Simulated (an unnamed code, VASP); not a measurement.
**ZrS2 in two plane-wave programs**

One calculation is typed for both programs; each brings its own data sets. How far apart do they land? The structure shown is the end of the unnamed-code relaxation below.

Method: plane waves, with VASP 6.6.1 beside it; r2SCAN with D3(BJ), in the unnamed code.

## (1) Starting point

It takes space group P-3m1 (No. 164, trigonal). Conventional cell: a = 3.750 Å, b = 3.750 Å, c = 5.785 Å, α = 90.00°, β = 90.00°, γ = 120.00°. Nearest to S lie 3 Zr at 2.58 Å. Nearest to Zr lie 6 S at 2.58 Å. Farther neighbours and most contacts between anions are not listed.

## (2) the unnamed code: relaxation, r2SCAN with D3(BJ)

The unnamed code runs on its default PAW (the set named soft_2) files.

This run makes the geometry at which the two programs are then compared.

File input.yaml:

```yaml
crystal:
  lattice:
    - [3.75, 0.0, 0.0]
    - [-1.875, 3.2475952642, 0.0]
    - [0.0, 0.0, 5.83]
  atoms:
    - { symbol: S, position: [0.3333333333, 0.6666666667, 0.0] }
    - { symbol: Zr, position: [0.0, 0.0, 0.2487135506] }
    - { symbol: S, position: [0.6666666667, 0.3333333333, 0.4974271012] }
kpoints:
  mp_grid: { grid: [8, 8, 4] }
scf:
  occupations: { method: fixed }
  max_iter: 120
hamiltonian:
  xc: r2scan
  dispersion: d3bj
output: {}
relax:
  f_tol: 0.01
  max_steps: 40
  cell: { fix: [a, b, angles] }
```

Launch:

```bash
dft run input.yaml --threads 4 --pin off --max-ram 10240MiB --backend cpu --events-out ev --progress --plain --runs-dir out
```

Numbers of over 12 decimals in the logs are rounded to 6 here.

The log of the run:

```text
Warning: the engine holds no damping parameters fitted to this dispersion correction and functional, so the run takes those fitted to r2scan beside the three-body term, which d3bj leaves out (hamiltonian.dispersion, under Limitations)
Engine: dft, x86_64-unknown-linux-gnu
Pseudopotentials: kind: paw
Pseudopotential: S, paw, valence charge 6, recommended cutoff 500 eV (meta_gga), S.paw
Pseudopotential: Zr, paw, valence charge 12, recommended cutoff 500 eV (meta_gga), Zr.paw
Functional definition: r2SCAN
  parameter k0 = 0.174
  parameter k1 = 0.065
  parameter a1 = 4.9479
  exchange = r2scan_x(k0 = k0, k1 = k1, a1 = a1)
  correlation = r2scan_c
Crystal: 3 atoms, lattice volume = 71.001 Å³
Basis set: ecut = 500 eV, 1797 PW (Γ), exchange–correlation on 120×120×180 points (64 copies of the dense FFT grid, shifted against one another)
Bands: 16, of which v1, the nominal top of the filled ones, is band 12 counted from 1 (11 counted from 0)
Symmetry: 12 space group operations
Space group: P-3m1 (ITA 164), of the structure as read, at distance tolerance 4.1e-5 Å
k-points: 35 of 256
Non-local potential: S, projectors of the file, l = 0: 2, l = 1: 2, l = 2: 2
Non-local potential: Zr, projectors of the file, l = 0: 3, l = 1: 2, l = 2: 2, l = 3: 2
PAW form: soft (Blöchl's): semilocal exchange-correlation on the pseudo side does not see the compensation charge
PAW frozen core: S, regenerated for the run's functional (the file was generated under x = pbe(κ = 0.804, μ = 0.219515), c = pbe(β = 0.066725))
PAW frozen core: Zr, regenerated for the run's functional (the file was generated under x = pbe(κ = 0.804, μ = 0.219515), c = pbe(β = 0.066725))
PAW one-centre angular grid: S, 302 points (default); XC on 160 Gauss nodes
PAW one-centre angular grid: Zr, 590 points (default); XC on 160 Gauss nodes
Initial density: superposition of atomic densities (neutral atoms: chi_scale 0, normalization atom), corrected by the library's trained network
Initial wavefunctions: pseudopotential atomic-orbital guess
Functional: x = r2scan, c = r2scan; τ floored in thin density (d = 2e-4 eV/Å³)
SCF iter   1: F=—  HF=-6012.461184 eV  |F-HF|=—  |Δ(HF+E_count)|=         —  Δρ=7.57e-3  dr2=8.24e-2  dr2_τ=3.19e-2  ethr=1.77e-3  ⟨swp⟩=5.0  Hψ=2769  notcnv=0  defer=64
preconditioner: auto → Resta (q_TF=auto, 2.277 Å⁻¹)  ε∞=5.6  [insulator: Δε(μ)=1.283 eV  Ē_g=8.217 eV  n_scr=22 (ndim 8)  ℏωp=17.6 eV  f_vac=0.016  ε∞_Penn≈5.6]
SCF iter   2: F=—  HF=-6012.475035 eV  |F-HF|=—  |Δ(HF+E_count)|=   1.39e-2  Δρ=3.51e-3  dr2=8.47e-3  dr2_τ=1.51e-3  ethr=3.44e-4  ⟨swp⟩=3.0  Hψ=1306  notcnv=0  defer=69
SCF iter   3: F=—  HF=-6012.474881 eV  |F-HF|=—  |Δ(HF+E_count)|=   1.54e-4  Δρ=1.26e-3  dr2=8.69e-4  dr2_τ=4.58e-5  ethr=3.53e-5  ⟨swp⟩=2.3  Hψ=862  notcnv=0  defer=69
SCF iter   4: F=—  HF=-6012.474988 eV  |F-HF|=—  |Δ(HF+E_count)|=   1.07e-4  Δρ=1.61e-4  dr2=2.42e-5  dr2_τ=2.15e-6  ethr=3.62e-6  ⟨swp⟩=2.6  Hψ=925  notcnv=0  defer=70
SCF iter   5: F=—  HF=-6012.475002 eV  |F-HF|=—  |Δ(HF+E_count)|=   1.38e-5  Δρ=3.85e-5  dr2=1.25e-6  dr2_τ=6.15e-8  ethr=1.01e-7  ⟨swp⟩=2.5  Hψ=909  notcnv=0
SCF iter   6: F=-6012.475002 eV  HF=-6012.475002 eV  |F-HF|=2.59e-8  |Δ(HF+E_count)|=   6.47e-7  Δρ=7.57e-6  dr2=7.18e-8  dr2_τ=5.20e-9  ethr=4.17e-10  ⟨swp⟩=5.0  Hψ=2167  notcnv=0
SCF 1 converged in 6 iterations: F = -6012.475002 eV  dr2 = 7.18e-8
  greatest PAW one-centre occupation: 0.988 electrons in one spin orbital (limit 2), on the Zr atom at site 1 (counted from 0), in its partial waves of l = 0
relax step   1: F+E_penalty+E_count = -6012.47500244 eV  Δ(F+E_penalty+E_count) = +0.000e0 eV  max|allowed force component| = 5.099e-1 eV/Å  Δτ_max = 0.0000 Å  P = -4.532 GPa  Ω = 71.001 Å³  fix = [a, b, alpha, beta, gamma]  reactions: a -5.222, b -5.222 GPa  (6 SCF iters, dr2 threshold 1.00e-7 eV, accepted)
[...]
relax step   2: F+E_penalty+E_count = -6012.42479267 eV  Δ(F+E_penalty+E_count) = +5.021e-2 eV  max|allowed force component| = 9.270e-1 eV/Å  Δτ_max = 0.1274 Å  P = +1.902 GPa  Ω = 71.185 Å³  energy of the carried Pulay correction = -4.122e-5 eV  fix = [a, b, alpha, beta, gamma]  (6 SCF iters, dr2 threshold 3.00e-7 eV, rejected (line search))
[...]
relax step   3: F+E_penalty+E_count = -6012.49866385 eV  Δ(F+E_penalty+E_count) = -2.366e-2 eV  max|allowed force component| = 1.138e-2 eV/Å  Δτ_max = 0.0346 Å  P = -2.267 GPa  Ω = 70.453 Å³  energy of the carried Pulay correction = +1.233e-4 eV  fix = [a, b, alpha, beta, gamma]  reactions: a -3.370, b -3.370 GPa  (9 SCF iters, accepted)
[...]
relax step   4: F+E_penalty+E_count = -6012.49867391 eV  Δ(F+E_penalty+E_count) = -1.006e-5 eV  max|allowed force component| = 3.576e-5 eV/Å  Δτ_max = 0.0011 Å  P = -2.217 GPa  Ω = 70.459 Å³  energy of the carried Pulay correction = +1.220e-4 eV  fix = [a, b, alpha, beta, gamma]  reactions: a -3.327, b -3.327 GPa  (4 SCF iters, dr2 threshold 8.82e-9 eV, accepted)
[...]
relax step   5: F+E_penalty+E_count = -6012.49855213 eV  Δ(F+E_penalty+E_count) = +1.218e-4 eV  max|allowed force component| = 4.073e-5 eV/Å  Δτ_max = 0.0000 Å  P = -2.218 GPa  Ω = 70.459 Å³  fix = [a, b, alpha, beta, gamma]  reactions: a -3.327, b -3.327 GPa  stress off target by 4.77e-4 GPa on what of the cell is left free  SCF on the basis re-selected at this cell (its energy is not comparable with the rows above)  (5 SCF iters)
basis re-selected at this cell: Δ(F+E_penalty+E_count) = +1.218e-4 eV, ΔP = -0.001 GPa vs the last step (what re-selecting the basis moved, of the pressure what is left beyond the Pulay correction that the steps carried, after the strain that the cell walked since its last selection, with what the two solves' SCF thresholds leave and, on support functions, any second-order correction that the steps lacked; it is no m [...]
SCF converged after 5 iterations
Free energy (F): -6012.498552 eV
Harris-Foulkes:  -6012.498552 eV  (|F-HF|=3.64e-12)
Internal energy: -6012.498552 eV  (E = F + TS)
E sigma→0 (E₀):  -6012.498552 eV
Fermi energy:    6.611313 eV
--- Per-component energies (eV) ---
  E_band       = -191.732633
  E_kinetic    = 544.084445
  E_local      = -1304.616258  (includes V_loc(G=0)·N_el)
  E_nonlocal   = 133.417476
  E_hartree    = 452.195202
  E_xc         = -339.845093
  E_vxc        = -400.539797  (∫ρ·V_xc dr)
  E_paw        = -4188.907692  (= ΣΔE_a)
  E_vpaw       = -89.633667  (= ΣTr[D̂ρ^β])
  E_aug_tail   = 0.000011  (compensation charges beyond the density's cutoff)
  E_vtau       = 21.164774  (kinetic-family band-sum trace: ∫τ·v_τ [+ j·A + Jᵃ·Aᵃ] dr)
  E_ewald      = -1307.961798
  E_disp       = -0.480569  (pairwise vdW)
  E_core_change = -0.384275  (= ΣΔE_core)
  E_smearing   = -0.000000  (= −TS)
  E_closure    = -0.000000  (closes the sum)
  Σ components = -6012.498552   (vs F -6012.498552, Δ=0.00e0)
--- Forces (eV/Å), atoms counted from 1 ---
  atom   1  S     -0.00000000     0.00000000    -0.00004073
  atom   2  Zr     0.00000000    -0.00000000     0.00000000
  atom   3  S      0.00000000    -0.00000000     0.00004073
  max |Σ_I F_I| component: 2.78e-17 eV/Å
--- Stress (GPa, compression-positive) ---
       -3.327184       0.000000       0.000000
        0.000000      -3.327184       0.000000
        0.000000       0.000000      -0.000477
  P = ⅓ Tr σ = -2.2183 GPa (-22.183 kbar)
--- Relaxed structure (4 steps of the walk, 3 accepted, 1 SCFs on fresh bases) ---
  F+E_penalty+E_count = -6012.49855213 eV   max|allowed force component| = 4.073e-5 eV/Å   (the final SCF, on the basis selected at the relaxed cell)
  cell:  # Å, volume = 70.4586 Å³
    - [3.750000, 0, 0]
    - [-1.875000, 3.247595, 0]
    - [0, 0, 5.785498]
  atoms:
    - { symbol: S, position: [0.333333, 0.666667, 0.00612367] }
    - { symbol: Zr, position: [0, 0, 0.2487135506] }
    - { symbol: S, position: [0.666667, 0.333333, 0.491303] }
```

Wall time 6 s (4 threads of Intel Xeon Platinum 8488C (Sapphire Rapids), shared host); peak memory 0.65 GiB.

## (3) VASP: single point, r2SCAN with D3(BJ)

The same cell, functional and mesh now go to VASP, with its own data sets.

Lines of VASP's logs that name or quote its potential files are left out.

File INCAR:

```
SYSTEM = ZrS2
PREC = Accurate
ENCUT = 550
EDIFF = 1E-06
NELM = 120
ISMEAR = 0
SIGMA = 0.01
LREAL = .FALSE.
ALGO = Normal
METAGGA = R2SCAN
IVDW = 12
VDW_S6 = 1
VDW_S8 = 0.78981345
VDW_A1 = 0.49484001
VDW_A2 = 5.73083694
LASPH = .TRUE.
NBANDS = 18
LORBIT = 11
LWAVE = .FALSE.
LCHARG = .FALSE.
ISIF = 2
GGA_COMPAT = .FALSE.
EFERMI = MIDGAP
LMIXTAU = .TRUE.
```

File POSCAR:

```
ZrS2
1.0
    3.7500000000      0.0000000000      0.0000000000
   -1.8750000000      3.2475952642      0.0000000000
    0.0000000000      0.0000000000      5.7854975252
S Zr
2 1
Direct
    0.3333333333      0.6666666667      0.0061236689
    0.6666666667      0.3333333333      0.4913034323
    0.0000000000      0.0000000000      0.2487135506
```

File KPOINTS:

```
Automatic mesh
0
Gamma
8 8 4
0 0 0
```

PAW data sets: S and Zr_sv (PBE family, release 64).

Launch:

```bash
mpirun -np 1 vasp_std
```

The log of the run:

```text
[banner, memory and clock lines left out]
running    1 mpi-ranks, on    1 nodes
 distrk:  each k-point on    1 cores,    1 groups
 distr:  one band on    1 cores,    1 groups

 POSCAR found type information on POSCAR S Zr
 POSCAR found :  2 types and       3 ions
|                                                                             |
|               ----> ADVICE to this user running VASP <----                  |
|                                                                             |
|     You enforced a specific xc type in the INCAR file but a different       |
|     [... a line on the potential file left out ...]
|     I HOPE YOU KNOW WHAT YOU ARE DOING!                                     |
|                                                                             |

 LDA part: xc-table for (None), standard interpolation
 POSCAR, INCAR and KPOINTS ok, starting setup
 FFT: planning ... GRIDC
 FFT: planning ... GRID_SOFT
 FFT: planning ... GRID
 WAVECAR not read
 entering main loop
       N       E                     dE             d eps       ncg     rms          rms(c)
DAV:   1     0.147465806609E+03    0.14747E+03   -0.12628E+04  1260   0.130E+03
DAV:   2    -0.409140067258E+02   -0.18838E+03   -0.18499E+03  1612   0.310E+02
DAV:   3    -0.539648160184E+02   -0.13051E+02   -0.12986E+02  2198   0.683E+01
DAV:   4    -0.544022329135E+02   -0.43742E+00   -0.43627E+00  1808   0.119E+01
DAV:   5    -0.544258221532E+02   -0.23589E-01   -0.23577E-01  1998   0.196E+00    0.167E+01
DAV:   6    -0.463925607466E+02    0.80333E+01   -0.82987E+00  1706   0.206E+01    0.812E+00
DAV:   7    -0.432185066008E+02    0.31741E+01   -0.17551E+00  1524   0.961E+00    0.313E+00
DAV:   8    -0.436861264496E+02   -0.46762E+00   -0.18806E+00  1454   0.942E+00    0.286E+00
DAV:   9    -0.444516557719E+02   -0.76553E+00   -0.19796E-01  1362   0.415E+00    0.158E+00
DAV:  10    -0.441147525614E+02    0.33690E+00   -0.49880E-01  1306   0.587E+00    0.410E-01
DAV:  11    -0.441277563264E+02   -0.13004E-01   -0.18103E-02  1568   0.118E+00    0.333E-01
DAV:  12    -0.441186822121E+02    0.90741E-02   -0.63419E-03  1516   0.652E-01    0.270E-01
DAV:  13    -0.441303623135E+02   -0.11680E-01   -0.93747E-03  1314   0.901E-01    0.102E-01
DAV:  14    -0.441326052608E+02   -0.22429E-02   -0.18922E-03  1294   0.439E-01    0.856E-02
DAV:  15    -0.441322298646E+02    0.37540E-03   -0.36548E-04  1372   0.209E-01    0.397E-02
DAV:  16    -0.441326553730E+02   -0.42551E-03   -0.63792E-04  1326   0.211E-01    0.546E-02
DAV:  17    -0.441326917041E+02   -0.36331E-04   -0.66196E-05  1378   0.785E-02    0.245E-02
DAV:  18    -0.441327046609E+02   -0.12957E-04   -0.21599E-05  1574   0.311E-02    0.735E-03
DAV:  19    -0.441327087615E+02   -0.41006E-05   -0.24588E-06  1294   0.164E-02    0.268E-03
DAV:  20    -0.441327101870E+02   -0.14254E-05   -0.10762E-06   784   0.111E-02    0.223E-03
DAV:  21    -0.441327098909E+02    0.29605E-06   -0.17802E-07   686   0.405E-03
   1 F= -.44613015E+02 E0= -.44613015E+02  d E =0.000000E+00
```

From OUTCAR (step 3):

```text
ion  position               nearest neighbor table
   1  0.333  0.667  0.006-   3 2.58   3 2.58   3 2.58
   2  0.667  0.333  0.491-   3 2.58   3 2.58   3 2.58
   3  0.000  0.000  0.249-   1 2.58   2 2.58   2 2.58   1 2.58   2 2.58   1 2.58

  LATTYP: Found a hexagonal cell.
 ALAT       =     3.7500000000
 C/A-ratio  =     1.5427993401

 Subroutine GETGRP returns: Found 12 space group operations
 (whereof  6 operations were pure point group operations)

The static configuration has the point symmetry C_3v.
 The point group associated with its full space group is D_3d.

 Found     35 irreducible k-points:

   k-points           NKPTS =     35   k-points in BZ     NKDIM =     35   number of bands    NBANDS=     18

   dimension x,y,z NGX =    30 NGY =   30 NGZ =   48
   dimension x,y,z NGXF=    60 NGYF=   60 NGZF=   96

   ENCUT  =  550.0 eV  40.42 Ry    6.36 a.u.   7.17  7.17 11.06*2*pi/ulx,y,z

   NELECT =      24.0000    total number of electrons

 k-points in reciprocal lattice and weights: Automatic mesh
   0.00000000  0.00000000  0.00000000       0.004
   0.12500000  0.00000000  0.00000000       0.023
   0.25000000  0.00000000  0.00000000       0.023
   0.37500000  0.00000000  0.00000000       0.023
   0.50000000  0.00000000  0.00000000       0.012
   0.12500000  0.12500000  0.00000000       0.023
   0.25000000  0.12500000  0.00000000       0.047
   0.37500000  0.12500000  0.00000000       0.047
   0.25000000  0.25000000  0.00000000       0.023
[...]
0.25000000  0.25000000  0.50000000       0.023
   0.37500000  0.25000000  0.50000000       0.023

 average (electrostatic) potential at core
       1 -89.0637       2 -89.0637       3 -85.2518

 E-fermi :   4.9014

 k-point     1 :       0.0000    0.0000    0.0000
  band No.  band energies     occupation
    ...
      8       1.0625      2.00000
      9       1.0625      2.00000
     10       3.8933      2.00000
     11       3.8933      2.00000
     12       4.2641      2.00000
     13       5.9260      0.00000
     14       5.9260      0.00000
     15       6.9825      0.00000
     16       9.3619      0.00000
     17       9.3619      0.00000
    ...

 k-point     2 :       0.1250    0.0000    0.0000
  band No.  band energies     occupation
    ...
      8       0.9902      2.00000
      9       1.1600      2.00000
     10       3.0285      2.00000
     11       3.5261      2.00000
     12       4.2309      2.00000
     13       6.0492      0.00000
     14       6.3699      0.00000
     15       7.1045      0.00000
     16       9.0032      0.00000
     17       9.2997      0.00000
    ...

 k-point     3 :       0.2500    0.0000    0.0000
  band No.  band energies     occupation
    ...
      8       0.9742      2.00000
      9       1.3711      2.00000
     10       1.6278      2.00000
     11       2.9965      2.00000
     12       3.7719      2.00000
     13       5.9353      0.00000
     14       7.0172      0.00000
     15       7.4439      0.00000
     16       9.2373      0.00000
     17       9.4172      0.00000
    ...

 Edisp (eV)   -0.48030

  Total      -1.48525    -1.48525    -0.00356     0.00000     0.00000     0.00000
  in kB     -33.77351   -33.77351    -0.08097     0.00000     0.00000     0.00000
  external pressure =      -22.54 kB  Pullay stress =        0.00 kB

  energy-cutoff  :      550.00
  volume of cell :       70.46
      direct lattice vectors                 reciprocal lattice vectors
     3.750000000  0.000000000  0.000000000     0.266666667  0.153960072  0.000000000
    -1.875000000  3.247595264  0.000000000     0.000000000  0.307920144  0.000000000
     0.000000000  0.000000000  5.785497525     0.000000000  0.000000000  0.172845982

 POSITION                                       TOTAL-FORCE (eV/Angst)
 -----------------------------------------------------------------------------------
     -0.00000      2.16506      0.03543         0.000000      0.000000     -0.002484
      1.87500      1.08253      2.84243        -0.000000      0.000000      0.002484
      0.00000      0.00000      1.43893        -0.000000      0.000000     -0.000000
 -----------------------------------------------------------------------------------
    total drift:                               -0.000000      0.000000      0.000026

  FREE ENERGIE OF THE ION-ELECTRON SYSTEM (eV)
  ---------------------------------------------------
  free  energy   TOTEN  =       -44.6130145444 eV

  energy  without entropy=      -44.6130145444  energy(sigma->0) =      -44.61301454

 total charge
# of ion       s       p       d       tot
------------------------------------------
    1        1.332   2.445   0.000   3.777
    2        1.332   2.445   0.000   3.777
    3        2.162   6.019   1.349   9.530
--------------------------------------------------
tot          4.826  10.909   1.349  17.083

[... 3 further parts left out ...]
```

The run ends at a pressure of -2.25 GPa, with forces up to 0.0025 eV/Å.

## (4) Differences

Known differences besides the potentials themselves: VASP keeps PBE cores, the unnamed code makes them for the functional; fixed occupations in the unnamed code, narrow Gaussian smearing in VASP; the cutoff is 500 eV in the unnamed code and 550 eV in VASP; the unnamed code's pressure holds a Pulay correction, VASP's none. Total energies have different zeros and are not compared.

The two programs side by side:

```tsv
quantity	unnamed code	VASP	difference
pressure (GPa)	-2.22	-2.25	+0.04
gap on the k mesh (eV)	1.274	1.275	-0.001
```

The largest component of a force difference here is 2 meV/Å. A gap on the mesh is an upper bound, since the band edges may lie between its points.

## (5) Summary of results

| Quantity | Value |
| --- | --- |
| difference in gap on the k mesh (single point, r2SCAN with D3(BJ)) | -9.4e-4 eV |

**Reading.** The difference in gap on the k mesh is -9.4e-4 eV (single point, r2SCAN with D3(BJ)), within the 0.08 eV picked in this series as the mark of a large difference. How closely two codes agree says nothing of how well the functional describes the real material.

[Lines on the potential files, build, host, timing and source positions are cut from VASP's logs without a mark.]

[Logs are printed without paths, hosts, clocks, repeated set-up lines and the standing remarks that a program may print on its own settings, such as how far it seeks lower states.]

[Hosts, paths, dates, database ids (printed as entryN), source tags and the programs' standing remarks are cut or masked in the printed files.]

[VASP runs that did not converge can be left out without a line of their own.]
